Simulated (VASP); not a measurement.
# Molecules on rock-salt SrO(001)

Do small molecules bind whole or split on this face, and how strongly? Model: rock-salt SrO(001), 2 x 2, four layers.

Method: PBE with D3(BJ); plane waves and PAW (Sr_sv, O), in the first sound run; inputs show where later runs differ, in VASP 6.6.1.

**1. The starting structure**

The cell holds 32 atoms: 16 Sr and 16 O. Cell: a = 7.340 Å, b = 7.340 Å, c = 21.785 Å, α = 90.0°, β = 90.0°, γ = 90.0°. It derives from SrO. Vacuum lies along c.

**2. Relax the state, PBE**

State “clean”: the free atoms relax, with the lowest layers held.

Level: PBE with D3(BJ); plane waves and PAW (Sr_sv, O).

The input, INCAR:

```
SYSTEM = SrO
PREC = Normal
ENCUT = 400
EDIFF = 1E-05
NELM = 120
ISMEAR = 0
SIGMA = 0.05
LREAL = Auto
ALGO = Fast
GGA = PE
IVDW = 12
NBANDS = 152
LASPH = .TRUE.
LORBIT = 11
LWAVE = .FALSE.
LCHARG = .FALSE.
NCORE = 4
IBRION = 2
NSW = 90
ISIF = 2
EDIFFG = -0.04
POTIM = 0.4
MAXMIX = 40
IDIPOL = 3
LDIPOL = .TRUE.
DIPOL = 0.5 0.5 0.5
ISYM = 0
```

The input, POSCAR:

```
SrO
1.0
    7.3397683880      0.0000000000      0.0000000000
    0.0000000000      7.3397683880      0.0000000000
    0.0000000000      0.0000000000     21.7850000000
Sr O
16 16
Selective dynamics
Direct
    0.0000000000      0.0000000000      0.3213220110  F F F
    0.0000000000      0.0000000000      0.5595593300  T T T
    0.0000000000      0.5000000000      0.3213220110  F F F
    0.0000000000      0.5000000000      0.5595593300  T T T
    0.5000000000      0.0000000000      0.3213220110  F F F
    0.5000000000      0.0000000000      0.5595593300  T T T
    0.5000000000      0.5000000000      0.3213220110  F F F
    0.5000000000      0.5000000000      0.5595593300  T T T
    0.2500000000      0.2500000000      0.4404406700  F F F
    0.2500000000      0.2500000000      0.6786779890  T T T
    0.2500000000      0.7500000000      0.4404406700  F F F
    0.2500000000      0.7500000000      0.6786779890  T T T
    0.7500000000      0.2500000000      0.4404406700  F F F
    0.7500000000      0.2500000000      0.6786779890  T T T
    0.7500000000      0.7500000000      0.4404406700  F F F
    0.7500000000      0.7500000000      0.6786779890  T T T
    0.2500000000      0.2500000000      0.3213220110  F F F
    0.2500000000      0.2500000000      0.5595593300  T T T
    0.2500000000      0.7500000000      0.3213220110  F F F
    0.2500000000      0.7500000000      0.5595593300  T T T
    0.7500000000      0.2500000000      0.3213220110  F F F
    0.7500000000      0.2500000000      0.5595593300  T T T
    0.7500000000      0.7500000000      0.3213220110  F F F
    0.7500000000      0.7500000000      0.5595593300  T T T
    0.0000000000      0.0000000000      0.4404406700  F F F
    0.0000000000      0.0000000000      0.6786779890  T T T
    0.0000000000      0.5000000000      0.4404406700  F F F
    0.0000000000      0.5000000000      0.6786779890  T T T
    0.5000000000      0.0000000000      0.4404406700  F F F
    0.5000000000      0.0000000000      0.6786779890  T T T
    0.5000000000      0.5000000000      0.4404406700  F F F
    0.5000000000      0.5000000000      0.6786779890  T T T
```

The input, KPOINTS:

```
Automatic mesh
0
Monkhorst-Pack
2 2 1
0 0 0
```

The projector-augmented-wave data sets are Sr_sv and O (PBE family, release 64).

Run with:

```bash
mpirun -np 4 vasp_std
```

What it wrote:

```text
[banner, memory and clock lines left out]
running    4 mpi-ranks, on    1 nodes
[...]
LDA part: xc-table for (Slater+PW92), standard interpolation
 POSCAR, INCAR and KPOINTS ok, starting setup
[...]
entering main loop
       N       E                     dE             d eps       ncg     rms          rms(c)
DAV:   1     0.211966271353E+04    0.21197E+04   -0.11023E+05   696   0.121E+03
DAV:   2     0.464861681581E+02   -0.20732E+04   -0.20138E+04   760   0.353E+02
DAV:   3    -0.216438967362E+03   -0.26293E+03   -0.26106E+03   768   0.111E+02
DAV:   4    -0.231825697023E+03   -0.15387E+02   -0.15348E+02   904   0.288E+01
[...]
RMM:  25    -0.189685771036E+03   -0.11919E-04   -0.14136E-04   643   0.169E-02    0.167E-02
RMM:  26    -0.189685783240E+03   -0.12205E-04   -0.66128E-05   594   0.132E-02    0.119E-02
RMM:  27    -0.189685792225E+03   -0.89844E-05   -0.41830E-05   552   0.108E-02
   1 F= -.19546504E+03 E0= -.19546504E+03  d E =-.195465E+03
[... from here on, the cycles between the ionic steps are left out ...]
   2 F= -.19549309E+03 E0= -.19549309E+03  d E =-.280479E-01
   3 F= -.19553059E+03 E0= -.19553059E+03  d E =-.655455E-01
   4 F= -.19553136E+03 E0= -.19553136E+03  d E =-.663232E-01
   5 F= -.19554288E+03 E0= -.19554288E+03  d E =-.115136E-01
[...]
WARNING in EDDRMM: call to ZHEGV failed, returncode =   6  3     99
[...]
WARNING in EDDRMM: call to ZHEGV failed, returncode =   6  3    124
   6 F= -.19554549E+03 E0= -.19554549E+03  d E =-.141213E-01
   7 F= -.19554554E+03 E0= -.19554554E+03  d E =-.141783E-01
   8 F= -.19554787E+03 E0= -.19554787E+03  d E =-.232705E-02
   9 F= -.19554826E+03 E0= -.19554826E+03  d E =-.272133E-02
  10 F= -.19555027E+03 E0= -.19555027E+03  d E =-.200130E-02
  11 F= -.19555418E+03 E0= -.19555418E+03  d E =-.591202E-02
  12 F= -.19555269E+03 E0= -.19555269E+03  d E =-.442610E-02
[...]
WARNING in EDDRMM: call to ZHEGV failed, returncode =   6  3     84
  13 F= -.19555513E+03 E0= -.19555513E+03  d E =-.686138E-02
  14 F= -.19555602E+03 E0= -.19555602E+03  d E =-.892877E-03
 trial-energy change:   -0.000893  1 .order   -0.000967   -0.002235    0.000302
 step:   2.2581(harm=  2.3132)  dis= 0.00001  next Energy=  -195.556040 (dE=-0.914E-03)
 reached required accuracy - stopping structural energy minimisation
```

Wall time 7.1 min (4 MPI ranks of Intel Xeon Platinum 8488C (Sapphire Rapids), shared host); peak memory 0.95 GiB.

The logs omit lines about the potential files and the build; timing stands in the text.

From OUTCAR (step 2):

```text
 Edisp (eV)   -5.80789

 Edisp (eV)   -5.81034

  Total     -24.05382   -24.05376   -13.74572     0.00011    -0.00001    -0.00009
  in kB     -32.83767   -32.83759   -18.76532     0.00015    -0.00001    -0.00013
  external pressure =      -28.15 kB  Pullay stress =        0.00 kB

 POSITION                                       TOTAL-FORCE (eV/Angst)
 -----------------------------------------------------------------------------------
      0.00000      0.00000      7.00000        -0.000010      0.000014     -0.057856
      0.00000      7.33975     12.17862        -0.000014      0.000066     -0.004030
      0.00000      3.66988      7.00000        -0.000007     -0.000013     -0.057851
      0.00001      3.66990     12.17864        -0.000041     -0.000054     -0.004058
      3.66988      0.00000      7.00000         0.000009      0.000013     -0.057870
      3.66987      7.33975     12.17861         0.000059      0.000089     -0.003944
      3.66988      3.66988      7.00000         0.000005     -0.000010     -0.057865
      3.66987      3.66988     12.17863         0.000075     -0.000007     -0.004082
      1.83494      1.83494      9.59500        -0.000022     -0.000003     -0.074555
      1.83494      1.83494     14.73369        -0.000000     -0.000005     -0.016721
      1.83494      5.50483      9.59500        -0.000008     -0.000013     -0.074631
      1.83496      5.50484     14.73380        -0.000154     -0.000077     -0.017243
      5.50483      1.83494      9.59500         0.000014      0.000006     -0.074559
      5.50483      1.83494     14.73370        -0.000045     -0.000037     -0.016828
[...]
-----------------------------------------------------------------------------------
    total drift:                                0.000016     -0.000033     -0.066067

  FREE ENERGIE OF THE ION-ELECTRON SYSTEM (eV)
  ---------------------------------------------------
  free  energy   TOTEN  =      -195.5560187515 eV

  energy  without entropy=     -195.5560187515  energy(sigma->0) =     -195.55601875

 reached required accuracy - stopping structural energy minimisation

[... 3 further parts left out ...]
[key lines of the parts left out:]
E-fermi :  -0.9011
```

Read from the output:

- energy(sigma→0) of the program: -195.5560 eV
- ionic steps: 14

**3. Potential of the state, PBE**

State “clean”: a tighter run that also writes the potential.

Level: PBE with D3(BJ); plane waves and PAW (Sr_sv, O).

The input, INCAR:

```
SYSTEM = SrO
PREC = Normal
ENCUT = 400
EDIFF = 1E-06
NELM = 120
ISMEAR = 0
SIGMA = 0.05
LREAL = Auto
ALGO = Fast
GGA = PE
IVDW = 12
NBANDS = 152
LASPH = .TRUE.
LORBIT = 11
LWAVE = .FALSE.
LCHARG = .TRUE.
NCORE = 4
IDIPOL = 3
LDIPOL = .TRUE.
DIPOL = 0.5 0.5 0.499
LVHAR = .TRUE.
LVACPOTAV = .TRUE.
NEDOS = 1500
```

The input, POSCAR:

```
SrO
1.0
    7.3397683880      0.0000000000      0.0000000000
    0.0000000000      7.3397683880      0.0000000000
    0.0000000000      0.0000000000     21.7850000000
Sr O
16 16
Selective dynamics
Direct
    0.0000000000      0.0000000000      0.3213220110  F F F
    0.0000001832      0.9999974497      0.5590371285  T T T
    0.0000000000      0.5000000000      0.3213220110  F F F
    0.0000007718      0.5000017818      0.5590376504  T T T
    0.5000000000      0.0000000000      0.3213220110  F F F
    0.4999983699      0.9999969310      0.5590366861  T T T
    0.5000000000      0.5000000000      0.3213220110  F F F
    0.4999979845      0.4999998825      0.5590373670  T T T
    0.2500000000      0.2500000000      0.4404406700  F F F
    0.2500002287      0.2500000457      0.6763226758  T T T
    0.2500000000      0.7500000000      0.4404406700  F F F
    0.2500030733      0.7500017013      0.6763277504  T T T
    0.7500000000      0.2500000000      0.4404406700  F F F
    0.7500010199      0.2500003107      0.6763232918  T T T
    0.7500000000      0.7500000000      0.4404406700  F F F
    0.7499996809      0.7500000719      0.6763237374  T T T
    0.2500000000      0.2500000000      0.3213220110  F F F
    0.2499999486      0.2499985733      0.5601185766  T T T
    0.2500000000      0.7500000000      0.3213220110  F F F
    0.2500001473      0.7499996548      0.5601181705  T T T
    0.7500000000      0.2500000000      0.3213220110  F F F
    0.7500001671      0.2499990982      0.5601171864  T T T
    0.7500000000      0.7500000000      0.3213220110  F F F
    0.7499984958      0.7499995457      0.5601186951  T T T
    0.0000000000      0.0000000000      0.4404406700  F F F
    0.9999993208      0.9999977157      0.6737321394  T T T
    0.0000000000      0.5000000000      0.4404406700  F F F
    0.9999991462      0.4999998668      0.6737322022  T T T
    0.5000000000      0.0000000000      0.4404406700  F F F
    0.4999998163      0.9999990059      0.6737317919  T T T
    0.5000000000      0.5000000000      0.4404406700  F F F
    0.4999987252      0.4999996835      0.6737319512  T T T
```

KPOINTS is that of step 2.

Run with:

```bash
mpirun -np 4 vasp_std
```

What it wrote:

```text
[... set-up lines as in an earlier step ...]
 entering main loop
       N       E                     dE             d eps       ncg     rms          rms(c)
DAV:   1     0.203999945601E+04    0.20400E+04   -0.11082E+05   360   0.120E+03
DAV:   2     0.302710501023E+02   -0.20097E+04   -0.19496E+04   384   0.349E+02
DAV:   3    -0.218671045062E+03   -0.24894E+03   -0.24745E+03   384   0.106E+02
DAV:   4    -0.232573825587E+03   -0.13903E+02   -0.13871E+02   488   0.271E+01
[...]
RMM:  26    -0.189745655186E+03   -0.98858E-05   -0.92395E-05   514   0.156E-02    0.419E-03
RMM:  27    -0.189745660516E+03   -0.53303E-05   -0.52786E-05   480   0.117E-02    0.327E-03
RMM:  28    -0.189745663686E+03   -0.31691E-05   -0.33275E-05   457   0.909E-03    0.498E-03
 num prob  num prob RMM:  29    -0.189745665665E+03   -0.19793E-05   -0.18773E-05   412   0.687E-03    0.432E-03
 num prob RMM:  30    -0.189745667072E+03   -0.14066E-05   -0.11420E-05   361   0.533E-03    0.455E-03
 num prob  num prob  num prob  num prob RMM:  31    -0.189745667798E+03   -0.72676E-06   -0.59404E-06   323   0.426E-03
 -----------------------------------------------------------------------------
|                                                                             |
|           W    W    AA    RRRRR   N    N  II  N    N   GGGG   !!!           |
|           W    W   A  A   R    R  NN   N  II  NN   N  G    G  !!!           |
|           W    W  A    A  R    R  N N  N  II  N N  N  G       !!!           |
|           W WW W  AAAAAA  RRRRR   N  N N  II  N  N N  G  GGG   !            |
|           WW  WW  A    A  R   R   N   NN  II  N   NN  G    G                |
|           W    W  A    A  R    R  N    N  II  N    N   GGGG   !!!           |
|                                                                             |
|     Did not find any points to average over, which means that no vacuum     |
|     field-free region was found. Please increase the size of  your cell     |
|     in the dimension of the dipole correction to obtain accurate            |
|     workfunction values.                                                    |
|                                                                             |
 -----------------------------------------------------------------------------

   1 F= -.19555601E+03 E0= -.19555601E+03  d E =-.503269E-11
```

The job ended after 62 s (4 MPI ranks; peak memory 0.86 GiB).

From OUTCAR (step 3):

```text
  LATTYP: Found a simple tetragonal cell.
 ALAT       =     7.3397683880
 C/A-ratio  =     2.9680773082

 Subroutine GETGRP returns: Found  8 space group operations
 (whereof  8 operations were pure point group operations)

The static configuration has the point symmetry C_4v.

 Found      1 irreducible k-points:

   k-points           NKPTS =      1   k-points in BZ     NKDIM =      1   number of bands    NBANDS=    152

   dimension x,y,z NGX =    36 NGY =   36 NGZ =  108
   dimension x,y,z NGXF=    72 NGYF=   72 NGZF=  216

   ENCUT  =  400.0 eV  29.40 Ry    5.42 a.u.  11.97 11.97 35.53*2*pi/ulx,y,z

   NELECT =     256.0000    total number of electrons

 dipolmoment           0.000000      0.000000     -0.069358 electrons x Angstroem

 E-fermi :  -0.9403

 k-point     1 :       0.2500    0.2500    0.0000
  band No.  band energies     occupation
    ...
    124      -1.4320      2.00000
    125      -1.4076      2.00000
    126      -1.3251      2.00000
    127      -1.2648      2.00000
    128      -1.1772      2.00000
    129       1.7076      0.00000
    130       1.9755      0.00000
    131       2.6972      0.00000
    132       2.9386      0.00000
    133       3.0898      0.00000
    ...

 Edisp (eV)   -5.81034

  Total     -24.38300   -24.38300   -14.12886     0.00000     0.00000     0.00000
  in kB     -33.28707   -33.28707   -19.28836     0.00000     0.00000     0.00000
  external pressure =      -28.62 kB  Pullay stress =        0.00 kB

 POSITION                                       TOTAL-FORCE (eV/Angst)
 -----------------------------------------------------------------------------------
      0.00000      0.00000      7.00000        -0.000000     -0.000000     -0.059248
      0.00000      7.33975     12.17862        -0.000000      0.000000     -0.011021
      0.00000      3.66988      7.00000        -0.000000     -0.000000     -0.059248
      0.00001      3.66990     12.17864        -0.000000      0.000000     -0.011021
      3.66988      0.00000      7.00000        -0.000000     -0.000000     -0.059248
      3.66987      7.33975     12.17861         0.000000      0.000000     -0.011021
      3.66988      3.66988      7.00000        -0.000000     -0.000000     -0.059248
      3.66987      3.66988     12.17863         0.000000      0.000000     -0.011021
      1.83494      1.83494      9.59500        -0.000000     -0.000000     -0.078642
      1.83494      1.83494     14.73369         0.000000      0.000000     -0.023854
      1.83494      5.50483      9.59500        -0.000000     -0.000000     -0.078642
      1.83496      5.50484     14.73380        -0.000000     -0.000000     -0.023854
      5.50483      1.83494      9.59500        -0.000000     -0.000000     -0.078642
      5.50483      1.83494     14.73370         0.000000      0.000000     -0.023854
      5.50483      5.50483      9.59500        -0.000000     -0.000000     -0.078642
      5.50482      5.50483     14.73371         0.000000     -0.000000     -0.023854
      1.83494      1.83494      7.00000        -0.000000     -0.000000      0.403509
      1.83494      1.83493     12.20218        -0.000000      0.000000      0.041763
      1.83494      5.50483      7.00000        -0.000000     -0.000000      0.403509
      1.83494      5.50482     12.20217         0.000000     -0.000000      0.041763
      5.50483      1.83494      7.00000        -0.000000     -0.000000      0.403509
      5.50483      1.83494     12.20215        -0.000000      0.000000      0.041763
      5.50483      5.50483      7.00000        -0.000000     -0.000000      0.403509
      5.50482      5.50482     12.20219        -0.000000      0.000000      0.041763
      0.00000      0.00000      9.59500        -0.000000     -0.000000     -0.271438
      7.33976      7.33975     14.67725        -0.000000     -0.000000     -0.001068
      0.00000      3.66988      9.59500        -0.000000     -0.000000     -0.271438
      7.33976      3.66988     14.67726         0.000000      0.000000     -0.001068
      3.66988      0.00000      9.59500        -0.000000     -0.000000     -0.271438
      3.66988      7.33976     14.67725        -0.000000     -0.000000     -0.001068
      3.66988      3.66988      9.59500        -0.000000     -0.000000     -0.271438
      3.66987      3.66988     14.67725        -0.000000      0.000000     -0.001068
 -----------------------------------------------------------------------------------
    total drift:                                0.031980      0.069399     -0.042799

  FREE ENERGIE OF THE ION-ELECTRON SYSTEM (eV)
  ---------------------------------------------------
  free  energy   TOTEN  =      -195.5560105605 eV

  energy  without entropy=     -195.5560105605  energy(sigma->0) =     -195.55601056

 vacuum level on the upper side and lower side of the slab         2.440         2.675

 total charge
# of ion       s       p       d       tot
------------------------------------------
    1        2.011   5.782   0.229   8.022
    2        2.016   5.806   0.256   8.078
    3        2.011   5.782   0.229   8.022
    4        2.016   5.806   0.256   8.078
    5        2.011   5.782   0.229   8.022
    6        2.016   5.806   0.256   8.078
    7        2.011   5.782   0.229   8.022
    8        2.016   5.806   0.256   8.078
    9        2.015   5.802   0.246   8.063
   10        2.012   5.782   0.236   8.030
   11        2.015   5.802   0.246   8.063
   12        2.012   5.782   0.236   8.030
   13        2.015   5.802   0.246   8.063
   14        2.012   5.782   0.236   8.030
   15        2.015   5.802   0.246   8.063
   16        2.012   5.782   0.236   8.030
   17        1.578   3.395   0.000   4.973
   18        1.577   3.428   0.000   5.006
   19        1.578   3.395   0.000   4.973
   20        1.577   3.428   0.000   5.006
   21        1.578   3.395   0.000   4.973
   22        1.577   3.428   0.000   5.006
   23        1.578   3.395   0.000   4.973
   24        1.577   3.428   0.000   5.006
   25        1.577   3.425   0.000   5.003
   26        1.579   3.403   0.000   4.981
   27        1.577   3.425   0.000   5.003
   28        1.579   3.403   0.000   4.981
   29        1.577   3.425   0.000   5.003
   30        1.579   3.403   0.000   4.981
   31        1.577   3.425   0.000   5.003
   32        1.579   3.403   0.000   4.981
--------------------------------------------------
tot         57.466 147.292   3.869 208.627

[... 1 part as in an earlier step ...]

[... 3 further parts left out ...]
```

This run gave:

```
energy(sigma→0) of the program : -195.5560 eV
```

(Part 1 of 3 ends here.)

[Lines on the potential files, build, host, timing and source positions are cut from VASP's logs without a mark.]

[Logs are printed without paths, hosts, clocks, repeated set-up lines and the standing remarks that a program may print on its own settings, such as how far it seeks lower states.]

[Hosts, paths, dates, database ids (printed as entryN), source tags and the programs' standing remarks are cut or masked in the printed files.]

[In band tables of VASP the shares of atoms and orbitals are scaled to a sum of 1 inside the atoms' spheres.]
